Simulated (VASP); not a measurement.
Level of theory: LDA (Ceperley-Alder, Perdew-Zunger), VASP's LDA PAW potentials (set 64) (plane waves; VASP 6.6.1).

The input files of a VASP run:

### INCAR
```
# general
SYSTEM            =  Al
PREC              =  Accurate
ENCUT             =  400
LREAL             =  .FALSE.
LASPH             =  .TRUE.

# electronic loop
EDIFF             =  1E-7
NELM              =  100
ALGO              =  Normal   # blocked Davidson

# smearing
ISMEAR            =  1
SIGMA             =  0.1   # width (eV)

# ions
IBRION            =  6   # finite differences
NSW               =  1
ISIF              =  2   # forces and stress, cell fixed
POTIM             =  0.015   # step
NFREE             =  2

# output
LWAVE             =  .FALSE.
LCHARG            =  .FALSE.

# other
LPHON_DISPERSION  =  .TRUE.
```

**QPOINTS**
```
k-points along high-symmetry lines
13
Line-mode
Cartesian
  0.000000   0.000000   0.000000 ! GAMMA
  0.000000   0.247975   0.000000 ! X

  0.000000   0.247975   0.000000 ! X
  0.061994   0.247975   0.061994 ! U

  0.185981   0.185981   0.000000 ! K
  0.000000   0.000000   0.000000 ! GAMMA

  0.000000   0.000000   0.000000 ! GAMMA
  0.123988   0.123988   0.123988 ! L

  0.123988   0.123988   0.123988 ! L
  0.123988   0.247975   0.000000 ! W

  0.123988   0.247975   0.000000 ! W
  0.000000   0.247975   0.000000 ! X
```

POSCAR:
```
Al
1
    0.0000000000     8.0653255808     8.0653255808
    8.0653255808     0.0000000000     8.0653255808
    8.0653255808     8.0653255808     0.0000000000
Al
64
Direct
  0.0000000000   0.0000000000   0.0000000000
  0.0000000000   0.0000000000   0.2500000000
  0.0000000000   0.0000000000   0.5000000000
  0.0000000000   0.0000000000   0.7500000000
  0.0000000000   0.2500000000   0.0000000000
  0.0000000000   0.2500000000   0.2500000000
  0.0000000000   0.2500000000   0.5000000000
  0.0000000000   0.2500000000   0.7500000000
  0.0000000000   0.5000000000   0.0000000000
  0.0000000000   0.5000000000   0.2500000000
  0.0000000000   0.5000000000   0.5000000000
  0.0000000000   0.5000000000   0.7500000000
  0.0000000000   0.7500000000   0.0000000000
  0.0000000000   0.7500000000   0.2500000000
  0.0000000000   0.7500000000   0.5000000000
  0.0000000000   0.7500000000   0.7500000000
  0.2500000000   0.0000000000   0.0000000000
  0.2500000000   0.0000000000   0.2500000000
  0.2500000000   0.0000000000   0.5000000000
  0.2500000000   0.0000000000   0.7500000000
  0.2500000000   0.2500000000   0.0000000000
  0.2500000000   0.2500000000   0.2500000000
  0.2500000000   0.2500000000   0.5000000000
  0.2500000000   0.2500000000   0.7500000000
  0.2500000000   0.5000000000   0.0000000000
  0.2500000000   0.5000000000   0.2500000000
  0.2500000000   0.5000000000   0.5000000000
  0.2500000000   0.5000000000   0.7500000000
  0.2500000000   0.7500000000   0.0000000000
  0.2500000000   0.7500000000   0.2500000000
  0.2500000000   0.7500000000   0.5000000000
  0.2500000000   0.7500000000   0.7500000000
  0.5000000000   0.0000000000   0.0000000000
  0.5000000000   0.0000000000   0.2500000000
  0.5000000000   0.0000000000   0.5000000000
  0.5000000000   0.0000000000   0.7500000000
  0.5000000000   0.2500000000   0.0000000000
  0.5000000000   0.2500000000   0.2500000000
  0.5000000000   0.2500000000   0.5000000000
  0.5000000000   0.2500000000   0.7500000000
  0.5000000000   0.5000000000   0.0000000000
  0.5000000000   0.5000000000   0.2500000000
  0.5000000000   0.5000000000   0.5000000000
  0.5000000000   0.5000000000   0.7500000000
  0.5000000000   0.7500000000   0.0000000000
  0.5000000000   0.7500000000   0.2500000000
  0.5000000000   0.7500000000   0.5000000000
  0.5000000000   0.7500000000   0.7500000000
  0.7500000000   0.0000000000   0.0000000000
  0.7500000000   0.0000000000   0.2500000000
  0.7500000000   0.0000000000   0.5000000000
  0.7500000000   0.0000000000   0.7500000000
  0.7500000000   0.2500000000   0.0000000000
  0.7500000000   0.2500000000   0.2500000000
  0.7500000000   0.2500000000   0.5000000000
  0.7500000000   0.2500000000   0.7500000000
  0.7500000000   0.5000000000   0.0000000000
  0.7500000000   0.5000000000   0.2500000000
  0.7500000000   0.5000000000   0.5000000000
  0.7500000000   0.5000000000   0.7500000000
  0.7500000000   0.7500000000   0.0000000000
  0.7500000000   0.7500000000   0.2500000000
  0.7500000000   0.7500000000   0.5000000000
  0.7500000000   0.7500000000   0.7500000000
```

File KPOINTS:
```
Automatic mesh
0
Gamma
3 3 3
0 0 0
```

POTCAR, in this order: Al (LDA.64 set). Program: vasp_std.

Output of the run:

### OSZICAR
```
       N       E                     dE             d eps       ncg     rms          rms(c)
DAV:   1     0.200255990664E+03    0.20026E+03   -0.57639E+04  1032   0.974E+02
DAV:   2    -0.241228248852E+03   -0.44148E+03   -0.41504E+03  1207   0.138E+02
DAV:   3    -0.269549872008E+03   -0.28322E+02   -0.26622E+02  1256   0.279E+01
DAV:   4    -0.270258107160E+03   -0.70824E+00   -0.69704E+00  1192   0.442E+00
DAV:   5    -0.270269973326E+03   -0.11866E-01   -0.11834E-01  1199   0.559E-01    0.110E+01
DAV:   6    -0.269163709164E+03    0.11063E+01   -0.15619E-01  1152   0.800E-01    0.621E+00
DAV:   7    -0.268455776606E+03    0.70793E+00   -0.31677E-01  1109   0.111E+00    0.956E-01
DAV:   8    -0.268444590332E+03    0.11186E-01   -0.75706E-03  1192   0.175E-01    0.808E-02
DAV:   9    -0.268444578065E+03    0.12267E-04   -0.38010E-05  1181   0.139E-02    0.956E-03
DAV:  10    -0.268444574538E+03    0.35279E-05   -0.13567E-06  1184   0.329E-03    0.342E-03
DAV:  11    -0.268444574315E+03    0.22282E-06   -0.72466E-08   718   0.578E-04    0.358E-04
DAV:  12    -0.268444574308E+03    0.71350E-08   -0.79692E-09   624   0.289E-04
   1 F= -.26844457E+03 E0= -.26846003E+03  d E =0.463769E-01
 Found     1 degrees of freedom:
       N       E                     dE             d eps       ncg     rms          rms(c)
DAV:   1    -0.268444112478E+03    0.46184E-03   -0.25879E-02  1586   0.367E-01    0.483E-02
DAV:   2    -0.268444098685E+03    0.13792E-04   -0.10051E-03  1744   0.742E-02    0.289E-02
DAV:   3    -0.268444089886E+03    0.87993E-05   -0.41747E-05  1734   0.138E-02    0.164E-02
DAV:   4    -0.268444087552E+03    0.23341E-05   -0.79236E-06  1744   0.534E-03    0.663E-03
DAV:   5    -0.268444087521E+03    0.30572E-07   -0.86788E-07  1749   0.196E-03
   2 F= -.26844409E+03 E0= -.26845954E+03  d E =0.463619E-01
       N       E                     dE             d eps       ncg     rms          rms(c)
DAV:   1    -0.268444226506E+03   -0.13895E-03   -0.92474E-02  1584   0.645E-01    0.921E-02
DAV:   2    -0.268444131221E+03    0.95285E-04   -0.36938E-03  1744   0.140E-01    0.560E-02
DAV:   3    -0.268444096136E+03    0.35085E-04   -0.17027E-04  1758   0.275E-02    0.308E-02
DAV:   4    -0.268444087623E+03    0.85132E-05   -0.30542E-05  1760   0.105E-02    0.123E-02
DAV:   5    -0.268444087520E+03    0.10338E-06   -0.31240E-06  1790   0.375E-03    0.359E-03
DAV:   6    -0.268444087524E+03   -0.45084E-08   -0.13549E-07  1008   0.848E-04
   3 F= -.26844409E+03 E0= -.26845954E+03  d E =0.463620E-01
```

File OUTCAR:
```
------------------------ aborting loop because EDIFF is reached ----------------------------------------
  FORCE on cell =-STRESS in cart. coord.  units (eV):
  Direction    XX          YY          ZZ          XY          YZ          ZX
  --------------------------------------------------------------------------------------
  Total      -17.2855035    -17.2855482    -17.2855482      0.0000000      0.0000000      0.0000000
  in kB      -26.3934955    -26.3935636    -26.3935636      0.0000000      0.0000000      0.0000000
  external PRESSURE =     -26.3935409 kB  Pullay stress =       0.0000000 kB
  volume of cell :     1049.29
      direct lattice vectors                 reciprocal lattice vectors
     0.000000000  8.065325581  8.065325581    -0.061993778  0.061993778  0.061993778
     8.065325581  0.000000000  8.065325581     0.061993778 -0.061993778  0.061993778
     8.065325581  8.065325581  0.000000000     0.061993778  0.061993778 -0.061993778
 POSITION                                       TOTAL-FORCE (eV/Angst)
 -----------------------------------------------------------------------------------
     -0.01500      0.00000      0.00000         0.064962      0.000000      0.000000
      2.01633      2.01633      0.00000        -0.009213     -0.008264      0.000000
      4.03266      4.03266      0.00000        -0.000130     -0.000494      0.000000
      6.04899      6.04899      0.00000        -0.009556     -0.008718      0.000000
      2.01633      0.00000      2.01633        -0.009213      0.000000     -0.008264
      4.03266      2.01633      2.01633         0.000624      0.000244      0.000244
      6.04899      4.03266      2.01633        -0.000397      0.000239      0.000975
      8.06533      6.04899      2.01633         0.002539      0.000043     -0.000043
      4.03266      0.00000      4.03266        -0.000130      0.000000     -0.000494
      6.04899      2.01633      4.03266        -0.000397      0.000975      0.000239
      8.06533      4.03266      4.03266        -0.001533      0.000000      0.000000
     10.08166      6.04899      4.03266        -0.000394      0.000968      0.000255
      6.04899      0.00000      6.04899        -0.009556      0.000000     -0.008718
      8.06533      2.01633      6.04899         0.002539     -0.000043      0.000043
     10.08166      4.03266      6.04899        -0.000394      0.000255      0.000968
     12.09799      6.04899      6.04899         0.000597      0.000248      0.000248
      0.00000      2.01633      2.01633         0.002539     -0.000043     -0.000043
      2.01633      4.03266      2.01633        -0.000394      0.000255     -0.000968
      4.03266      6.04899      2.01633         0.000597      0.000248     -0.000248
      6.04899      8.06533      2.01633        -0.009556      0.000000      0.008718
      2.01633      2.01633      4.03266        -0.000394     -0.000968      0.000255
      4.03266      4.03266      4.03266         0.001324      0.000000      0.000000
      6.04899      6.04899      4.03266        -0.000397     -0.000975     -0.000239
      8.06533      8.06533      4.03266         0.002371      0.000000      0.000000
      4.03266      2.01633      6.04899         0.000597     -0.000248      0.000248
      6.04899      4.03266      6.04899        -0.000397     -0.000239     -0.000975
      8.06533      6.04899      6.04899         0.000316      0.000004      0.000004
     10.08166      8.06533      6.04899        -0.000439      0.000000     -0.001087
      6.04899      2.01633      8.06533        -0.009556      0.008718      0.000000
      8.06533      4.03266      8.06533         0.002371      0.000000      0.000000
     10.08166      6.04899      8.06533        -0.000439     -0.001087      0.000000
     12.09799      8.06533      8.06533        -0.001248      0.000000      0.000000
      0.00000      4.03266      4.03266        -0.001533      0.000000      0.000000
      2.01633      6.04899      4.03266        -0.000394      0.000968     -0.000255
      4.03266      8.06533      4.03266        -0.000130      0.000000      0.000494
      6.04899     10.08166      4.03266        -0.000397      0.000975     -0.000239
      2.01633      4.03266      6.04899        -0.000394     -0.000255      0.000968
      4.03266      6.04899      6.04899         0.000624     -0.000244     -0.000244
      6.04899      8.06533      6.04899        -0.000433      0.000000      0.001111
      8.06533     10.08166      6.04899         0.000316     -0.000004      0.000004
      4.03266      4.03266      8.06533        -0.000130      0.000494      0.000000
      6.04899      6.04899      8.06533        -0.000433      0.001111      0.000000
      8.06533      8.06533      8.06533        -0.002456      0.000000      0.000000
     10.08166     10.08166      8.06533        -0.000439      0.001087      0.000000
      6.04899      4.03266     10.08166        -0.000397     -0.000239      0.000975
      8.06533      6.04899     10.08166         0.000316      0.000004     -0.000004
     10.08166      8.06533     10.08166        -0.000439      0.000000      0.001087
     12.09799     10.08166     10.08166         0.000597     -0.000248     -0.000248
      0.00000      6.04899      6.04899         0.002539      0.000043      0.000043
      2.01633      8.06533      6.04899        -0.009213      0.000000      0.008264
      4.03266     10.08166      6.04899         0.000624      0.000244     -0.000244
      6.04899     12.09799      6.04899        -0.000397      0.000239     -0.000975
      2.01633      6.04899      8.06533        -0.009213      0.008264      0.000000
      4.03266      8.06533      8.06533        -0.001214      0.000000      0.000000
      6.04899     10.08166      8.06533        -0.000433     -0.001111      0.000000
      8.06533     12.09799      8.06533         0.002371     -0.000000      0.000000
      4.03266      6.04899     10.08166         0.000624     -0.000244      0.000244
      6.04899      8.06533     10.08166        -0.000433      0.000000     -0.001111
      8.06533     10.08166     10.08166         0.000316     -0.000004     -0.000004
     10.08166     12.09799     10.08166        -0.000394     -0.000255     -0.000968
      6.04899      6.04899     12.09799        -0.000397     -0.000975      0.000239
      8.06533      8.06533     12.09799         0.002371      0.000000     -0.000000
     10.08166     10.08166     12.09799        -0.000394     -0.000968     -0.000255
     12.09799     12.09799     12.09799         0.001324      0.000000      0.000000
 -----------------------------------------------------------------------------------
    total drift:                               -0.000029     -0.000000     -0.000000
  FREE ENERGIE OF THE ION-ELECTRON SYSTEM (eV)
  ---------------------------------------------------
  free  energy   TOTEN  =      -268.4440875244 eV

  energy  without entropy=     -268.4904494860  energy(sigma->0) =     -268.45954151
```
(Selected blocks of OUTCAR.)

The cell is a supercell, built from Al (fcc).
